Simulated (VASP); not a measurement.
A VASP calculation is set up with these files.

**KPOINTS**
```
Automatic mesh
0
Gamma
11 11 11
0 0 0
```

### INCAR
```
SYSTEM = NbN
PREC = Accurate
ENCUT = 520
EDIFF = 1E-6
NELM = 100
ALGO = Normal
LREAL = .FALSE.
LASPH = .TRUE.
ISMEAR = -1
SIGMA = 1.0
GGA = PE
LMAXMIX = 4
LWAVE = .FALSE.
LCHARG = .FALSE.
ISIF = 2
```

### POSCAR
```
NbN
1
    0.0000000000     2.2389000000     2.2389000000
    2.2389000000     0.0000000000     2.2389000000
    2.2389000000     2.2389000000     0.0000000000
Nb N
1 1
Direct
  0.0000000000   0.0000000000   0.0000000000
  0.5000000000   0.5000000000   0.5000000000
```

POTCAR, in this order: Nb_sv N (PBE.64 set). Program: vasp_std.

The resulting files:

### standard output
```
 POSCAR found type information on POSCAR NbN
 POSCAR found :  2 types and       2 ions
 Reading from existing POTCAR
 Reading from existing POTCAR
 LDA part: xc-table for (Slater+PW92), standard interpolation
 POSCAR, INCAR and KPOINTS ok, starting setup
 WAVECAR not read
 entering main loop
       N       E                     dE             d eps       ncg     rms          rms(c)
DAV:   1     0.165704976461E+03    0.16570E+03   -0.10421E+04  1456   0.145E+03
DAV:   2    -0.148928898608E+02   -0.18060E+03   -0.17301E+03  1741   0.493E+02
DAV:   3    -0.248358631090E+02   -0.99430E+01   -0.95937E+01  2070   0.974E+01
DAV:   4    -0.254276342932E+02   -0.59177E+00   -0.58668E+00  2222   0.239E+01
DAV:   5    -0.254482980524E+02   -0.20664E-01   -0.20419E-01  2093   0.317E+00    0.119E+01
DAV:   6    -0.224457609211E+02    0.30025E+01   -0.16190E+01  2301   0.369E+01    0.481E+00
DAV:   7    -0.222305064783E+02    0.21525E+00   -0.10569E+00  2202   0.113E+01    0.263E+00
DAV:   8    -0.222200460605E+02    0.10460E-01   -0.16796E-01  2080   0.459E+00    0.875E-01
DAV:   9    -0.222160643530E+02    0.39817E-02   -0.25975E-02  2085   0.185E+00    0.381E-01
DAV:  10    -0.222163310026E+02   -0.26665E-03   -0.15813E-03  2222   0.480E-01    0.151E-01
DAV:  11    -0.222162309085E+02    0.10009E-03   -0.72008E-04  2010   0.276E-01    0.442E-02
DAV:  12    -0.222162321489E+02   -0.12404E-05   -0.59012E-05  1879   0.694E-02    0.542E-03
DAV:  13    -0.222162332208E+02   -0.10719E-05   -0.79156E-06  1490   0.166E-02    0.327E-03
DAV:  14    -0.222162334552E+02   -0.23436E-06   -0.33230E-06   888   0.725E-03

 -----------------------------------------------------------------------------
|                                                                             |
|           W    W    AA    RRRRR   N    N  II  N    N   GGGG   !!!           |
|           W    W   A  A   R    R  NN   N  II  NN   N  G    G  !!!           |
|           W    W  A    A  R    R  N N  N  II  N N  N  G       !!!           |
|           W WW W  AAAAAA  RRRRR   N  N N  II  N  N N  G  GGG   !            |
|           WW  WW  A    A  R   R   N   NN  II  N   NN  G    G                |
|           W    W  A    A  R    R  N    N  II  N    N   GGGG   !!!           |
|                                                                             |
|     Your highest band is occupied at some k-points! Unless you are          |
|     performing a calculation for an insulator or semiconductor, without     |
|     unoccupied bands, you have included TOO FEW BANDS!! Please increase     |
|     the parameter NBANDS in file INCAR to ensure that the highest band      |
|     is unoccupied at all k-points. It is always recommended to include      |
|     a few unoccupied bands to accelerate the convergence of                 |
|     molecular-dynamics runs (even for insulators or semiconductors),        |
|     since the presence of unoccupied bands improves wavefunction            |
|     prediction and helps to suppress 'band-crossings'.                      |
|                                                                             |
 -----------------------------------------------------------------------------

   1 F= -.22216233E+02 E0= -.20571088E+02  d E =-.329029E+01
```

**OUTCAR**
```
------------------------ aborting loop because EDIFF is reached ----------------------------------------
  FORCE on cell =-STRESS in cart. coord.  units (eV):
  Direction    XX          YY          ZZ          XY          YZ          ZX
  --------------------------------------------------------------------------------------
  Total        0.7364572      0.7364572      0.7364572      0.0000000     -0.0000000      0.0000000
  in kB       52.5683126     52.5683126     52.5683126      0.0000000     -0.0000000      0.0000000
  external PRESSURE =      52.5683126 kB  Pullay stress =       0.0000000 kB
  volume of cell :       22.45
      direct lattice vectors                 reciprocal lattice vectors
     0.000000000  2.238900000  2.238900000    -0.223323954  0.223323954  0.223323954
     2.238900000  0.000000000  2.238900000     0.223323954 -0.223323954  0.223323954
     2.238900000  2.238900000  0.000000000     0.223323954  0.223323954 -0.223323954
  FREE ENERGIE OF THE ION-ELECTRON SYSTEM (eV)
  ---------------------------------------------------
  free  energy   TOTEN  =       -22.2162334552 eV

  energy  without entropy=      -18.9259435226  energy(sigma->0) =      -20.57108849
```
(Selected blocks of OUTCAR.)

### Question
Read the log: what went wrong, and how is it fixed?

### Answer
The cause: SIGMA is far too large. The run ends without an error. Against the sound run, the energy per atom (σ→0) falls by 0.036 eV/atom; the pressure rises by 16.52 GPa. To mend it, set ISMEAR = 1, set SIGMA = 0.1.

The mended run (PBE GGA, plane waves, VASP's PBE PAW potentials (set 64)) converges, and its OSZICAR ends with
```
   1 F= -.20498813E+02 E0= -.20498696E+02  d E =-.351106E-03
```

The compound is NbN in the rock salt structure, the cubic δ form, which competes with hexagonal ones. The cell was not relaxed at this level. VASP warned that the highest band is occupied, so more bands are needed.
